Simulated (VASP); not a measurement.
Method: PBEsol GGA, VASP's PBE PAW potentials (set 64) (plane waves; VASP 6.6.1).

The input files of a VASP run:

**POSCAR**
```
Fe3Si
5.5148420
  0.0000000000   0.5000000000   0.5000000000
  0.5000000000   0.0000000000   0.5000000000
  0.5000000000   0.5000000000   0.0000000000
Fe Si
3 1
direct
  0.7500000000   0.7500000000   0.7500000000
  0.2500000000   0.2500000000   0.2500000000
  0.5000000000   0.5000000000   0.5000000000
  0.0000000000   0.0000000000   0.0000000000
```

### KPOINTS
```
Automatic mesh
0
Gamma
7 7 7
0 0 0
```

INCAR:
```
! general
SYSTEM  = Fe3Si
PREC    = Accurate
ENCUT   = 300
LREAL   = .FALSE.
LASPH   = .TRUE.

! electronic loop
EDIFF   = 1E-6
NELM    = 100
ALGO    = Normal
LMAXMIX = 4

! smearing
ISMEAR  = -1
SIGMA   = 0.05

! functional
GGA     = PS

! spin
ISPIN   = 2

! ions
ISIF    = 2

! output
LWAVE   = .FALSE.
LCHARG  = .FALSE.
LORBIT  = 11
```

POTCAR, in this order: Fe Si (PBE.64 set). Program: vasp_std. The INCAR's line for the spin-polarised start is left out here.

Output of the run:

OSZICAR:
```
       N       E                     dE             d eps       ncg     rms          rms(c)
DAV:   1     0.131267508919E+03    0.13127E+03   -0.86764E+03  1928   0.956E+02
DAV:   2    -0.302632189586E+02   -0.16153E+03   -0.15024E+03  1920   0.245E+02
DAV:   3    -0.360891123273E+02   -0.58259E+01   -0.56646E+01  2360   0.621E+01
DAV:   4    -0.361838118603E+02   -0.94700E-01   -0.94592E-01  2112   0.706E+00
DAV:   5    -0.361861314815E+02   -0.23196E-02   -0.23183E-02  2408   0.101E+00    0.274E+01
DAV:   6    -0.351382105508E+02    0.10479E+01   -0.26977E+01  2248   0.790E+01    0.110E+01
DAV:   7    -0.343490634018E+02    0.78915E+00   -0.48992E+00  2272   0.386E+01    0.878E+00
DAV:   8    -0.343536128563E+02   -0.45495E-02   -0.18611E+00  2336   0.284E+01    0.831E+00
DAV:   9    -0.341309950172E+02    0.22262E+00   -0.33617E-01  2480   0.134E+01    0.243E+00
DAV:  10    -0.341084861877E+02    0.22509E-01   -0.72304E-02  2528   0.383E+00    0.863E-01
DAV:  11    -0.341058238198E+02    0.26624E-02   -0.57919E-03  2760   0.112E+00    0.478E-01
DAV:  12    -0.341056700481E+02    0.15377E-03   -0.10119E-03  2168   0.480E-01    0.198E-01
DAV:  13    -0.341056887092E+02   -0.18661E-04   -0.16916E-04  2576   0.208E-01    0.655E-02
DAV:  14    -0.341056928055E+02   -0.40963E-05   -0.35219E-05  2480   0.748E-02    0.321E-02
DAV:  15    -0.341056933182E+02   -0.51277E-06   -0.87557E-06  2776   0.491E-02
   1 F= -.34105693E+02 E0= -.34091392E+02  d E =-.286018E-01  mag=     4.7552
```

File OUTCAR:
```
------------------------ aborting loop because EDIFF is reached ----------------------------------------
  FORCE on cell =-STRESS in cart. coord.  units (eV):
  Direction    XX          YY          ZZ          XY          YZ          ZX
  --------------------------------------------------------------------------------------
  Total        0.5796562      0.5796562      0.5796562      0.0000000      0.0000000     -0.0000000
  in kB       22.1483750     22.1483750     22.1483750      0.0000000      0.0000000     -0.0000000
  external PRESSURE =      22.1483750 kB  Pullay stress =       0.0000000 kB
  volume of cell :       41.93
      direct lattice vectors                 reciprocal lattice vectors
     0.000000000  2.757421000  2.757421000    -0.181328858  0.181328858  0.181328858
     2.757421000  0.000000000  2.757421000     0.181328858 -0.181328858  0.181328858
     2.757421000  2.757421000  0.000000000     0.181328858  0.181328858 -0.181328858
 POSITION                                       TOTAL-FORCE (eV/Angst)
 -----------------------------------------------------------------------------------
      4.13613      4.13613      4.13613         0.000000      0.000000      0.000000
      1.37871      1.37871      1.37871        -0.000000     -0.000000     -0.000000
      2.75742      2.75742      2.75742         0.000000      0.000000      0.000000
      0.00000      0.00000      0.00000         0.000000      0.000000      0.000000
 -----------------------------------------------------------------------------------
    total drift:                               -0.000000      0.000000      0.000000
  FREE ENERGIE OF THE ION-ELECTRON SYSTEM (eV)
  ---------------------------------------------------
  free  energy   TOTEN  =       -34.1056933182 eV

  energy  without entropy=      -34.0770915463  energy(sigma->0) =      -34.09139243

 total charge

# of ion       s       p       d       tot
------------------------------------------
    1        0.466   0.632   6.512   7.610
    2        0.466   0.632   6.512   7.610
    3        0.509   0.626   6.287   7.422
    4        0.716   0.924   0.000   1.640
--------------------------------------------------
tot          2.157   2.814  19.311  24.281

 magnetization (x)

# of ion       s       p       d       tot
------------------------------------------
    1       -0.010  -0.026   1.210   1.173
    2       -0.010  -0.026   1.210   1.173
    3       -0.003  -0.021   2.461   2.438
    4        0.003  -0.037   0.000  -0.034
--------------------------------------------------
tot         -0.021  -0.110   4.881   4.751
```
(Selected blocks of OUTCAR.)

At this cut-off the stress carries a Pulay error, which pulls relaxed volumes low. The run has a spin-polarised start.

The structure comes from a computed database's Fe3Si entry; how it stands against other phases isn't given here. The cell was not relaxed at this level: the entry's lattice was scaled by 0.98, which makes the volume 5.9 % smaller than the entry's.
